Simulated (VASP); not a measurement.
# Si8BC8N in VASP: notebook

Si8BC8N is run at these levels: PBE; tasks: single point.

Program: VASP 6.6.1. These are calculated values, not measurements. Logs are shortened: lines on timing, memory, paths and dates and some standing lists are left out, and cuts for length are marked.

## 1. The cell of the first run

The cell holds a disordered packing, 18 atoms: a = 5.587 Å, b = 5.720 Å, c = 6.073 Å, α = 90.21°, β = 90.81°, γ = 92.30°.

## 2. Single point, PBE

File INCAR:

```
SYSTEM = Si8BC8N
PREC = Accurate
ENCUT = 520
EDIFF = 1E-6
ISMEAR = -1
SIGMA = 0.3447
LREAL = Auto
LASPH = .TRUE.
NELM = 80
ALGO = Normal
ISIF = 2
LWAVE = .FALSE.
LCHARG = .TRUE.
GGA = PE
LELF = .TRUE.
LVHAR = .TRUE.
ISYM = 0
NBANDS = 51
```

File KPOINTS:

```
Automatic mesh
0
Gamma
  1 1 1
  0.25 0.25 0.25
```

File POSCAR:

```
Si8BC8N
1.0
    5.5858750000     -0.1133160000     -0.0411110000
   -0.1133160000      5.7189320000     -0.0113280000
   -0.0411110000     -0.0113280000      6.0730380000
Si C B N
8 8 1 1
Direct
    0.6932852177      0.7779851956      0.6558194869
    0.3588537111      0.0061564487      0.8986974188
    0.1944158435      0.2360643091      0.4016865638
    0.6245632517      0.4478025988      0.8270305781
    0.5307161489      0.6907305645      0.1237197705
    1.0468505096      0.5347165877      0.6497079947
   -0.0091658216      0.8102925556      0.3215624829
   -0.0551291645      0.2300209921      0.1386324707
   -0.2507966463      0.1936455663      0.7401216847
    0.7394446615     -0.0205419158      0.3579863341
    0.5754525288      0.2028181820      0.2788146482
    0.8644421685      0.6455654111      0.1059815610
    0.0172932559      0.2158703826      0.8232199968
    0.3608660733      0.1812712306      0.1661318447
    0.3638859924      1.0323393212      0.5848581973
   -0.2901331548      0.2031840204      0.4715152457
    0.3169157682      0.7173510775      0.5567977472
    0.3909394964      0.7606934903      0.3528110724
```

Potentials or basis: VASP PAW PBE potentials, release 64 (Si, C, B, N).

Command:

```
$ cat potpaw_PBE.64/Si/POTCAR potpaw_PBE.64/C/POTCAR potpaw_PBE.64/B/POTCAR potpaw_PBE.64/N/POTCAR > POTCAR
$ mpirun -np 1 vasp_std > vasp.out
```

OUTCAR:

```text
SYSTEM = Si8BC8N
   PREC = Accurate
   ENCUT = 520
   EDIFF = 1E-6
   ISMEAR = -1
   LREAL = Auto
   LASPH = .TRUE.
   NELM = 80
   ISIF = 2
   GGA = PE
   ISYM = 0

 ion  position               nearest neighbor table
   1  0.693  0.778  0.656-  10 2.16   4 2.18  17 2.19  15 2.43   9 2.44   6 2.46   7 2.64   2 2.76
                             5 3.03
   2  0.359  0.006  0.899-  14 1.90  15 1.91  13 2.34   5 2.48   9 2.59  17 2.65   1 2.76   4 2.92
                             8 3.07
   3  0.194  0.236  0.402-  14 1.75  15 1.89   8 2.10  11 2.28   6 2.45   7 2.69
   4  0.625  0.448  0.827-   9 1.72   1 2.18   5 2.35  12 2.40  13 2.61   6 2.64   8 2.90   2 2.92

   5  0.531  0.691  0.124-  18 1.66  12 1.90   4 2.35  10 2.43   2 2.48   7 2.88   1 3.03
   6  0.047  0.535  0.650-  17 1.89  13 2.11   3 2.45   1 2.46   7 2.57   9 2.58   4 2.64
   7  0.991  0.810  0.322-  12 1.74  10 1.75  18 2.27  17 2.38   6 2.57   1 2.64   8 2.67   3 2.69
                             5 2.88
   8  0.945  0.230  0.139-  13 1.97   3 2.10  11 2.24  10 2.25  14 2.36  16 2.43  12 2.44   7 2.67
                             4 2.90   2 3.07
   9  0.749  0.194  0.740-  13 1.57  16 1.64   4 1.72   1 2.44   6 2.58   2 2.59
  10  0.739  0.979  0.358-  16 1.47  11 1.67   7 1.75   1 2.16   8 2.25   5 2.43
  11  0.575  0.203  0.279-  14 1.37  16 1.38  10 1.67   8 2.24   3 2.28
  12  0.864  0.646  0.106-   7 1.74   5 1.90   4 2.40   8 2.44
  13  0.017  0.216  0.823-   9 1.57   8 1.97   6 2.11   2 2.34   4 2.61
  14  0.361  0.181  0.166-  11 1.37   3 1.75   2 1.90   8 2.36
  15  0.364  0.032  0.585-  17 1.82   3 1.89   2 1.91   1 2.43
  16  0.710  0.203  0.472-  11 1.38  10 1.47   9 1.64   8 2.43
  17  0.317  0.717  0.557-  18 1.33  15 1.82   6 1.89   1 2.19   7 2.38   2 2.65
  18  0.391  0.761  0.353-  17 1.33   5 1.66   7 2.27

IMPORTANT INFORMATION: All symmetrisations will be switched off!
NOSYMM: (Re-)initialisation of all symmetry stuff for point group C_1.

----------------------------------------------------------------------------------------

                                     Primitive cell

  volume of cell :     193.9162

  direct lattice vectors                    reciprocal lattice vectors
     5.585875000 -0.113316000 -0.041111000     0.179103995  0.003551215  0.001219056
    -0.113316000  5.718932000 -0.011328000     0.003551215  0.174928881  0.000350333
    -0.041111000 -0.011328000  6.073038000     0.001219056  0.000350333  0.164671139

  length of vectors
     5.587175507  5.720065739  6.073187712     0.179143345  0.174965275  0.164676024

  position of ions in fractional coordinates (direct lattice)
     0.693285218  0.777985196  0.655819487
     0.358853711  0.006156449  0.898697419
     0.194415844  0.236064309  0.401686564
     0.624563252  0.447802599  0.827030578
     0.530716149  0.690730565  0.123719771
     0.046850510  0.534716588  0.649707995
     0.990834178  0.810292556  0.321562483
     0.944870835  0.230020992  0.138632471
     0.749203354  0.193645566  0.740121685
     0.739444662  0.979458084  0.357986334
     0.575452529  0.202818182  0.278814648
     0.864442168  0.645565411  0.105981561
     0.017293256  0.215870383  0.823219997
     0.360866073  0.181271231  0.166131845
     0.363885992  0.032339321  0.584858197
     0.709866845  0.203184020  0.471515246
     0.316915768  0.717351077  0.556797747
     0.390939496  0.760693490  0.352811072

  ion indices of the primitive-cell ions
   primitive index   ion index
                 1           1
                 2           2
                 3           3
                 4           4
                 5           5
                 6           6
                 7           7
                 8           8
                 9           9
                10          10
                11          11
                12          12
                13          13
                14          14
                15          15
                16          16
                17          17
                18          18

----------------------------------------------------------------------------------------

 KPOINTS: Automatic mesh

Automatic generation of k-mesh.
 Grid dimensions read from file:
 generate k-points for:    1    1    1

 Generating k-lattice:

  Cartesian coordinates                     Fractional coordinates (reciprocal lattice)
     0.179103995  0.003551215  0.001219056     1.000000000 -0.000000000  0.000000000
     0.003551215  0.174928881  0.000350333    -0.000000000  1.000000000  0.000000000
     0.001219056  0.000350333  0.164671139    -0.000000000 -0.000000000  1.000000000

  Length of vectors
     0.179143345  0.174965275  0.164676024

  Shift w.r.t. Gamma in fractional coordinates (k-lattice)
     0.250000000  0.250000000  0.250000000

 Subroutine IBZKPT returns following result:
 ===========================================

 Found      1 irreducible k-points:

[... 50 lines left out ...]
   LEPSILON=     F    determine dielectric tensor
   LRPA    =     F    only Hartree local field effects (RPA)
 non-spin polarized calculation
  energy-cutoff  :      520.00
  volume of cell :      193.92
 maximum number of plane-waves:      5218
 NGX is ok and might be reduce to    42
   NGX = 21   NGY = 21   NGZ = 23

 number of electron      72.0000000 magnetization

 Free energy of the ion-electron system (eV)
  ---------------------------------------------------
  ext. energy  EPLUGINS =         0.00000000
  ---------------------------------------------------
  free energy    TOTEN  =      -107.58848933 eV

  energy without entropy =     -105.34801729  energy(sigma->0) =     -106.46825331

 E-fermi :   8.3615     XC(G=0): -11.1296

 val. band max:        8.1985038990   @ k =   0.2500   0.2500   0.2500
 cond. band min:       8.6171643479   @ k =   0.2500   0.2500   0.2500
 fundamental gap:      0.4186604489
 Fermi energy:         8.3614762092

 k-point     1 :       0.2500    0.2500    0.2500
  band No.  band energies     occupation
      1     -11.2390      2.00000
      2      -9.4262      2.00000
      3      -7.7559      2.00000
      4      -6.9526      2.00000
      5      -5.3652      2.00000
      6      -4.9532      2.00000
      7      -3.5041      2.00000
      8      -3.2460      2.00000
      9      -2.5223      2.00000
     10      -2.0644      2.00000
     11      -1.7287      2.00000
     12      -1.2427      2.00000
     13      -0.2911      2.00000
     14       0.1141      2.00000
     15       0.6165      2.00000
     16       0.8773      2.00000
     17       1.6074      2.00000
     18       1.7724      2.00000
     19       1.9748      2.00000
     20       2.3361      2.00000
     21       2.6270      2.00000
     22       3.1684      2.00000
     23       3.3396      2.00000
     24       3.7454      2.00000
     25       4.2629      1.99999
     26       4.5285      1.99997
     27       5.0167      1.99988
     28       5.0589      1.99986
     29       5.5961      1.99934
     30       5.9757      1.99803
     31       6.4079      1.99311
     32       6.7404      1.98202
     33       7.1660      1.93954
     34       7.5323      1.83448
     35       7.7700      1.69518
     36       8.1985      1.23209
     37       8.6172      0.64523
     38       8.8675      0.37453
     39       9.0319      0.25022
     40       9.7790      0.03221
     41      10.0980      0.01289
     42      10.2280      0.00886
     43      10.8962      0.00128
     44      11.0975      0.00071
     45      11.3180      0.00038
     46      11.7097      0.00012
     47      12.0352      0.00005
     48      12.4279      0.00002
 [bands above 48 left out]

------------------------ aborting loop because EDIFF is reached ----------------------------------------

  FORCE on cell =-STRESS in cart. coord.  units (eV):
  Direction    XX          YY          ZZ          XY          YZ          ZX
  --------------------------------------------------------------------------------------
  -------------------------------------------------------------------------------------
  Total       25.4117874     17.2646892     19.8838919      8.4027540      9.2045485     -4.4568919
  in kB      209.9576681    142.6445857    164.2850033     69.4253659     76.0499646    -36.8238021
  external PRESSURE =     172.2957524 kB  Pullay stress =       0.0000000 kB

 VOLUME and BASIS-vectors are now :
 -----------------------------------------------------------------------------
  energy-cutoff  :      520.00
  volume of cell :      193.92
      direct lattice vectors                 reciprocal lattice vectors
     5.585875000 -0.113316000 -0.041111000     0.179103995  0.003551215  0.001219056
    -0.113316000  5.718932000 -0.011328000     0.003551215  0.174928881  0.000350333
    -0.041111000 -0.011328000  6.073038000     0.001219056  0.000350333  0.164671139

 POSITION                                       TOTAL-FORCE (eV/Angst)
 -----------------------------------------------------------------------------------
      3.75749      4.36325      3.94550         0.831444      2.027664     -0.983032
      1.96687     -0.01564      5.44300        -1.195066      0.687162     -0.929865
      1.04272      1.32346      2.42879        -0.541019      0.542173      3.975008
      3.40399      2.48081      4.99184        -1.564552      2.213323      2.171701
      2.88116      3.88870      0.72171         0.681663      0.343646     -1.692183
      0.17440      3.04534      3.93772        -0.119858     -1.831324      0.619123
      5.42964      4.51809      1.90295         2.605438     -0.634548      0.649051
      5.24617      1.20684      0.80047        -1.712915      2.064340     -3.203053
      4.13259      1.01417      4.46179         2.221067     -3.089235     -2.202707
      4.00474      5.51361      2.13257        -0.948000      0.999292      0.791003
      3.17996      1.09154      1.66730         2.153598     -0.196393     -1.583438
      4.75116      3.59279      0.60078        -1.208432     -3.120343     -2.176770
      0.03829      1.22326      4.99629        -1.437831      1.055429      0.359278
      1.98838      0.99390      0.99204         1.564767      1.097603     -2.186838
      2.00491      0.13709      3.53654        -2.310169     -1.609749      3.200746
      3.92282      1.07622      2.83205         1.214859     -0.403721      4.170131
      1.66607      4.06026      3.36030         0.423844      1.803621      3.201385
      2.08304      4.30206      2.11795        -0.658837     -1.948939     -4.179540
 -----------------------------------------------------------------------------------
    total drift:                               -0.010718     -0.006067      0.001834

  FREE ENERGIE OF THE ION-ELECTRON SYSTEM (eV)
  ---------------------------------------------------
  free  energy   TOTEN  =      -107.5884893263 eV

  energy  without entropy=     -105.3480172921  energy(sigma->0) =     -106.46825331
```

Run time: 53 s. Hardware: 1 thread of Intel Xeon 8259CL, shared host; peak memory 0.29 GiB.

What came out:

```
Free energy   : -107.5885 eV
Pressure      : 17.2 GPa
Largest force : 4.658 eV/Å
```

Forces on the atoms (eV/Å):
```
Si   0.831  2.028 -0.983
Si  -1.195  0.687 -0.930
Si  -0.541  0.542  3.975
Si  -1.565  2.213  2.172
Si   0.682  0.344 -1.692
Si  -0.120 -1.831  0.619
Si   2.605 -0.635  0.649
Si  -1.713  2.064 -3.203
C    2.221 -3.089 -2.203
C   -0.948  0.999  0.791
C    2.154 -0.196 -1.583
C   -1.208 -3.120 -2.177
C   -1.438  1.055  0.359
C    1.565  1.098 -2.187
C   -2.310 -1.610  3.201
C    1.215 -0.404  4.170
B    0.424  1.804  3.201
N   -0.659 -1.949 -4.180
```

Levels at points of the mesh, in eV from the Fermi level:
```csv
k point,band 32,band 33,band 34,band 35,band 36,band 37,band 38,band 39,band 40,band 41
"(0.25, 0.25, 0.25)",-1.62,-1.20,-0.83,-0.59,-0.16,0.26,0.51,0.67,1.42,1.74
```

Caveat: the k points lie up to 1.13 Å⁻¹ apart; the atoms stand as in a frame of molecular dynamics.

## 3. Single point, PBE

File INCAR:

```
ALGO = Normal
EDIFF = 1E-7
ENCUT = 520
GGA = PE
ISIF = 2
ISMEAR = -1
ISYM = 0
LASPH = True
LCHARG = True
LELF = True
LREAL = Auto
LVHAR = True
LWAVE = False
NBANDS = 51
NELM = 60
PREC = Accurate
SIGMA = 0.3447
```

KPOINTS is that of step 2.

File POSCAR:

```
Si8BC8N
1.0
    5.5858750000     -0.1133160000     -0.0411110000
   -0.1133160000      5.7189320000     -0.0113280000
   -0.0411110000     -0.0113280000      6.0730380000
Si C B N
8 8 1 1
Direct
    0.7288901427      0.8204054570      0.6734733021
    0.3704440398     -0.0108949710      1.0947356013
    0.0629417506      0.1353287517      0.4167215161
    0.5336815800      0.2911778406      0.7241003014
    0.5173444267      0.6684093254      0.2136369454
    1.0755740763      0.5384769804      0.7587819791
    0.0003678428      0.6871789903      0.2898336032
   -0.2068720300      0.4044982179      0.0902819050
   -0.1258924136      0.0443775977      0.8234541174
    0.7511015066     -0.1147885396      0.2965509535
    0.7114890406      0.1454027020      0.3032373826
    1.2254710634      0.3167814508     -0.0496030420
    0.1138133219      0.1032579192      0.8548859212
    0.4660862216      0.1283240336      0.3754763144
    0.3432832247      0.9586036851      0.7817627321
   -0.1672709543      0.2920626368      0.7358611636
    0.3870501075      0.8783367834      0.5202478259
    0.2879330484      0.6781018182      0.4139094392
```

Potentials or basis: VASP PAW PBE potentials, release 64 (Si, C, B, N).

Command:

```
$ cat potpaw_PBE.64/Si/POTCAR potpaw_PBE.64/C/POTCAR potpaw_PBE.64/B/POTCAR potpaw_PBE.64/N/POTCAR > POTCAR
$ mpirun -np 1 vasp_std > vasp.out
```

Run time: 54 s. Hardware: 1 thread of Intel Xeon 8259CL, shared host; peak memory 0.29 GiB.

Results (log left out):

```yaml
Free_energy: -112.8926 eV
Pressure: 12.5 GPa
Largest_force: 6.312 eV/Å
```

Forces on the atoms (eV/Å):
```
Si   0.260 -2.967 -0.839
Si  -1.696  2.114 -2.122
Si  -0.053  1.174  0.136
Si  -6.251  0.036 -0.874
Si   0.318 -3.118 -0.896
Si  -1.169 -0.510 -0.454
Si   0.502  0.010  0.558
Si   0.166 -0.370  0.432
C    0.377  2.098 -1.354
C    1.701  1.166  0.578
C    1.000 -1.512 -0.321
C    0.047  0.052 -0.109
C    4.333 -2.083  0.683
C   -1.125  0.955  1.766
C   -0.824  2.112 -1.086
C    2.427  0.177  1.098
B    0.600  3.244  3.058
N   -0.614 -2.579 -0.256
```

Stress tensor (GPa, compression positive):
```
17.39 -5.44  6.08
-5.44 16.19  5.80
 6.08  5.80  3.91
```

Levels at points of the mesh, in eV from the Fermi level:
```
           k point  band 33  band 34  band 35  band 36  band 37  band 38  band 39  band 40
(0.25, 0.25, 0.25)    -1.67    -1.15    -0.62    -0.19     0.22     0.67     0.94     1.55
```

Caveat: the k points lie up to 1.13 Å⁻¹ apart; the atoms stand as in a frame of molecular dynamics.

## 4. Single point, PBE

File INCAR:

```
  PREC = Accurate
  ENCUT = 520
  EDIFF = 1E-6
  ISMEAR = -1
  SIGMA = 0.3447
  LREAL = Auto
  LASPH = T
  NELM = 80
  ALGO = Normal
  ISIF = 2
  LWAVE = F
  LCHARG = F
  GGA = PE
  ISYM = 0
  NBANDS = 51
```

KPOINTS is that of step 3.

File POSCAR:

```
Si8BC8N
1.0
    5.5858750000     -0.1133160000     -0.0411110000
   -0.1133160000      5.7189320000     -0.0113280000
   -0.0411110000     -0.0113280000      6.0730380000
Si C B N
8 8 1 1
Direct
    0.7218547129      0.7398516078      0.7508250744
    0.3736379135      0.1054779250      1.1193438082
   -0.0332767989      0.1460230723      0.3751601928
    0.4760253622      0.2997869715      0.6373600602
    0.6024153493      0.6781945428      0.3092492563
    1.1477791762      0.4842801997      0.7252635791
    0.0985891882      0.7526626749      0.0836797436
   -0.1275059755      0.3947985202      0.0590005166
   -0.2456517939     -0.0103951713      0.5818327257
    0.8749890950     -0.0859335684      0.2003444110
    0.7269385418      0.0704343824      0.0486119222
    1.1456347775      0.2160866459     -0.1136049172
    0.3014563981     -0.1376372361      0.9044114361
    0.2921897240      0.1097944832      0.4267666304
    0.3173029652      0.8119102606      0.6948329587
   -0.2446258518      0.1810345643      0.8602918253
    0.4775078548      0.9959993957      0.5814385661
    0.7016609887      0.5240938160      0.5319102103
```

Command:

```
$ cat potpaw_PBE.64/Si/POTCAR potpaw_PBE.64/C/POTCAR potpaw_PBE.64/B/POTCAR potpaw_PBE.64/N/POTCAR > POTCAR
$ mpirun -np 1 vasp_std > vasp.out
```

Wall time 55 s (1 thread of Intel Xeon 8259CL, shared host); peak memory 0.29 GiB.

It converged, with:

| Property | Result |
| --- | --- |
| Free energy | -111.8112 eV |
| Pressure | 20.0 GPa |
| Largest force | 6.366 eV/Å |

Forces on the atoms (eV/Å):
```
Si   0.895 -2.283  0.616
Si   1.188  1.349 -0.596
Si   0.307  0.895  3.242
Si   2.524  4.496  0.914
Si   0.639 -0.004 -2.282
Si   0.057  1.861 -1.369
Si  -1.614 -3.947  2.024
Si   0.798  1.775  1.647
C    1.637  3.456 -0.212
C   -3.709 -0.490 -2.348
C   -2.258 -3.029  3.855
C    0.402  1.376  2.490
C   -0.507  1.272  2.121
C    0.404  1.851 -2.645
C    1.398 -2.259 -0.513
C   -0.149  0.533 -4.197
B   -0.880 -5.380 -3.287
N   -1.133 -1.470  0.544
```

Stress tensor (GPa, compression positive):
```
 6.81  4.51 -7.62
 4.51 28.61  7.25
-7.62  7.25 24.53
```

Levels at points of the mesh, in eV from the Fermi level:
```tsv
k point	band 32	band 33	band 34	band 35	band 36	band 37	band 38	band 39	band 40	band 41
(0.25, 0.25, 0.25)	-1.61	-1.43	-1.06	-0.45	-0.27	0.14	0.55	1.43	1.66	1.97
```

Caveat: the k points lie up to 1.13 Å⁻¹ apart; the atoms stand as in a frame of molecular dynamics.

## 5. The runs side by side

```csv
cell,pressure (GPa),largest force (eV/Å)
"as given, atomic positions A",17.2,4.66
"as given, atomic positions B",12.5,6.31
"as given, atomic positions C",20.0,6.37
```

Alike in all rows: task single point; level PBE; potentials or basis VASP PAW PBE potentials, release 64 (Si, C, B, N); no spin polarisation; k mesh 1 × 1 × 1, shifted; cutoff (eV) 520; smearing fermi-dirac 0.3447 eV.

Caveats: all runs use coarse meshes; the atoms stand as in a frame of molecular dynamics.

Total energies depend on the potentials used, so only differences within one code and one set of settings carry meaning.
